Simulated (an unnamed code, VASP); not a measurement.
# Cross-check of Li30In32O63 (amorphous 52In2O3-48Li2O (mol %)) between VASP and the unnamed code, part 2 of 2

Aim: how closely do two programs agree when they are given the same cell, functional and k mesh? Of the first pair: The structure shown is the start of the unnamed-code relaxation below; VASP solves that cell, so the two are compared at the walk's first step.

VASP 6.6.1 and the unnamed code.

So far. Step 3 (VASP: single point, PBE, start cell, pair 1): The run ends at a pressure of 3.41 GPa, with forces up to 1.7 eV/Å.

## 4. Side by side

Known differences besides the potentials themselves: the cutoff is 420 eV in the unnamed code and 650 eV in VASP (PREC = Accurate, projectors in real space). Total energies have different zeros and are not compared.

Forces on 9 of the 125 atoms, those with the largest forces and the largest differences (eV/Å; atoms numbered as in POSCAR):

| atom | unnamed code x, y, z | VASP x, y, z |
| --- | --- | --- |
| O67 | 0.792, -1.149, -0.106 | 0.819, -1.196, -0.120 |
| O74 | -0.863, 0.843, 1.014 | -0.901, 0.872, 1.030 |
| O79 | 1.159, -0.291, -0.780 | 1.212, -0.304, -0.798 |
| O86 | 0.923, -0.977, 0.558 | 0.959, -0.991, 0.581 |
| O104 | 0.261, 0.427, -0.147 | 0.283, 0.463, -0.183 |
| O107 | -0.196, -0.174, -1.644 | -0.185, -0.180, -1.672 |
| O109 | 0.042, 1.314, 0.827 | 0.055, 1.346, 0.849 |
| O116 | 1.437, -0.322, 0.545 | 1.472, -0.339, 0.557 |
| O117 | 0.809, -1.383, 0.111 | 0.828, -1.424, 0.108 |

The forces differ by 16 meV/Å r.m.s., which is 3.4 % of the r.m.s. force of 0.460 eV/Å (both taken over all components).

## 5. The unnamed code: relaxation, PBE

This run makes the geometry at which the two programs are then compared. The cell compared in this pair holds 1500.73 Å³, against 1461.20 Å³ for the pair before.

The structure compared here is the end of the unnamed-code relaxation.

This is the run of step 2 again, met here at its other cell.

## 6. VASP: single point, PBE, relaxed cell, pair 2

The same cell, functional, mesh and smearing now go to VASP, with its own data sets.

Contents of INCAR:

```
SYSTEM = Li30In32O63
PREC = Accurate
ENCUT = 750
EDIFF = 1E-06
NELM = 120
ISMEAR = 0
SIGMA = 0.05
LREAL = Auto
ALGO = Normal
GGA = PE
NBANDS = 544
LORBIT = 11
LWAVE = .FALSE.
LCHARG = .FALSE.
ISIF = 2
LASPH = .TRUE.
GGA_COMPAT = .FALSE.
EFERMI = MIDGAP
NCORE = 4
```

Contents of POSCAR:

```
Li30In32O63
1.0
   11.2030100000     -0.1270800000     -0.0806290000
   -0.1270800000     11.7312980000     -0.1038180000
   -0.0806290000     -0.1038180000     11.4217280000
In Li O
32 30 63
Direct
    0.2410000000      0.3622300000      0.2757800000
    0.1256300000      0.8966800000      0.8055800000
    0.2195300000      0.5450800000      0.5016400000
    0.8822000000      0.9320700000      0.0158800000
    0.3046500000      0.2037400000      0.8094800000
    0.1557800000      0.7374400000      0.0090400000
    0.9162700000      0.5165100000      0.6233700000
    0.6182200000      0.9298700000      0.5659800000
    0.8629000000      0.0165900000      0.3790800000
    0.1146700000      0.0374700000      0.1524500000
    0.6057900000      0.4280400000      0.0019500000
    0.9294900000      0.2696200000      0.1640500000
    0.0281200000      0.1718100000      0.9032300000
    0.0388100000      0.7832000000      0.4847300000
    0.4383100000      0.7069500000      0.9819600000
    0.6506700000      0.2142500000      0.2877100000
    0.7288700000      0.4870200000      0.3204200000
    0.8055000000      0.2575400000      0.5726800000
    0.4812900000      0.0100600000      0.3188300000
    0.7047300000      0.7959900000      0.3266200000
    0.8312700000      0.0373000000      0.7258900000
    0.0535800000      0.5635600000      0.2260700000
    0.9046300000      0.6399400000      0.8849900000
    0.5799100000      0.1524800000      0.8004800000
    0.8339000000      0.3676500000      0.8517400000
    0.3464200000      0.8729500000      0.6015600000
    0.4843600000      0.6268800000      0.4780700000
    0.3296500000      0.4513100000      0.9982400000
    0.0992500000      0.0666300000      0.6060400000
    0.4028600000      0.5708600000      0.7464000000
[... 89 atom lines left out ...]
    0.6951300000      0.0253200000      0.8884500000
    0.7943300000      0.8851000000      0.1773000000
    0.0389800000      0.0055000000      0.3156500000
    0.8996500000      0.4438000000      0.2334800000
    0.8392700000      0.1847300000      0.3009100000
    0.6778100000      0.9875200000      0.3966200000
```

Contents of KPOINTS:

```
Automatic mesh
0
Gamma
1 1 1
0 0 0
```

The projector-augmented-wave data sets are In_d, Li_sv and O (PBE family, release 64).

Launch:

```console
$ mpirun -np 16 vasp_gam
```

Numbers of over 12 decimals in the logs are rounded to 6 here.

What it wrote:

```text
[... set-up lines as in an earlier step ...]
 entering main loop
       N       E                     dE             d eps       ncg     rms          rms(c)
DAV:   1     0.230420488921E+05    0.23042E+05   -0.47142E+05  1088   0.310E+03
DAV:   2     0.598989644949E+04   -0.17052E+05   -0.16159E+05  1088   0.954E+02
DAV:   3     0.502256045390E+03   -0.54876E+04   -0.50926E+04  1104   0.395E+02
DAV:   4    -0.672252052738E+03   -0.11745E+04   -0.11299E+04  1504   0.175E+02
[...]
DAV:  18    -0.652911462670E+03   -0.51353E-04   -0.25917E-04  1304   0.378E-02    0.312E-02
DAV:  19    -0.652911460331E+03    0.23388E-05   -0.25404E-05  1880   0.184E-02    0.215E-02
DAV:  20    -0.652911459428E+03    0.90357E-06   -0.64502E-06  1040   0.603E-03
   1 F= -.65291146E+03 E0= -.65291146E+03  d E =-.159721E-58
```

Hardware: 16 MPI ranks of Intel Xeon 6975P-C (Granite Rapids), shared host.

OUTCAR, selected parts (step 6):

```text
  FREE ENERGIE OF THE ION-ELECTRON SYSTEM (eV)
  ---------------------------------------------------
  free  energy   TOTEN  =      -652.9114594276 eV

  energy  without entropy=     -652.9114594276  energy(sigma->0) =     -652.91145943
```

The run ends at a pressure of 0.14 GPa, with forces up to 0.045 eV/Å.

## 7. Comparison

What differs besides the data sets and the points named for the pairs above, as far as they apply: the cutoff is 420 eV in the unnamed code and 750 eV in VASP (PREC = Accurate, projectors in real space). Total energies have different zeros and are not compared.

Both answers:

| quantity | unnamed code | VASP | difference |
| --- | --- | --- | --- |
| pressure (GPa) | 0.00 | 0.14 | -0.15 |
| gap on the k mesh (eV) | 1.163 | 1.151 | +0.012 |

The largest component of a force difference here is 46 meV/Å. A gap on the mesh is an upper bound, since the band edges may lie between its points. VASP's last cycles still show a density residual of 2e-03, so its state may not be settled.

## 8. Results

```json
{
  "r.m.s. force difference (single point, PBE, start cell, pair 1)": "3.4 % of the r.m.s. force",
  "r.m.s. force difference (single point, PBE, relaxed cell, pair 2)": "15 meV/Å"
}
```

In words: The r.m.s. force difference is 15 meV/Å (single point, PBE, relaxed cell, pair 2), beyond the 12 meV/Å picked in this series as the mark of a large difference. What causes the difference of the single point, PBE, start cell, pair 1 pair stays open here. What causes the difference of the single point, PBE, relaxed cell, pair 2 pair stays open here. Such differences can come from data sets, numerical settings and the points named under the comparisons, not from the functional's error against experiment.

[Lines on the potential files, build, host, timing and source positions are cut from VASP's logs without a mark.]

[Logs are printed without paths, hosts, clocks, repeated set-up lines and the standing remarks that a program may print on its own settings, such as how far it seeks lower states.]

[Hosts, paths, dates, database ids (printed as entryN), source tags and the programs' standing remarks are cut or masked in the printed files.]

[VASP runs that did not converge can be left out without a line of their own.]
